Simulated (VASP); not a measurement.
All values below come from revPBE GGA, VASP's PBE PAW potentials (set 64) (plane waves; VASP).

The input files of a VASP run:

### INCAR
```
SYSTEM = SnS2
PREC = Accurate
ENCUT = 520
EDIFF = 1E-7
NELM = 100
ALGO = Normal
LREAL = .FALSE.
LASPH = .TRUE.
ISMEAR = -5
GGA = RE
LMAXMIX = 4
LWAVE = .FALSE.
LCHARG = .TRUE.
LORBIT = 11
NEDOS = 601
ISIF = 2
LEFG = .TRUE.
```

File KPOINTS:
```
Regular mesh
0
gamma
  8 8 3
0 0 0
```

### POSCAR
```
SnS2
1.0
  1.8647953850  -3.2299206441   0.0000000000
  1.8647953850   3.2299206441   0.0000000000
  0.0000000000   0.0000000000   7.8424273154
Sn S
1 2
Cartesian
  0.0000000000   0.0000000000   0.0000000000
  1.8647953850   1.0766423680   1.4796407450
  1.8647953850  -1.0766423680   6.3627865704
```

POTCAR, in this order: Sn_d S (PBE.64 set). Program: vasp_std.

**Question.** What will the output report for the number of irreducible k-points (NKPTS), largest plane-wave count, number of space-group operations, FFT grid (NGX, NGY, NGZ)?

**Answer.** 
```json
{
 "number of irreducible k-points (NKPTS)": "25",
 "largest_plane_wave_count": "2571",
 "number_of_space_group_operations": "12",
 "FFT grid (NGX, NGY, NGZ)": "28 × 28 × 60"
}
```

The compound is SnS2 in the 1T layered structure. It was relaxed first, which changed the volume by +39 % from the starting cell (c = 5.9 Å): revPBE without a dispersion correction barely binds the layers, so they drift apart, and the c axis here is far longer than in real SnS2.
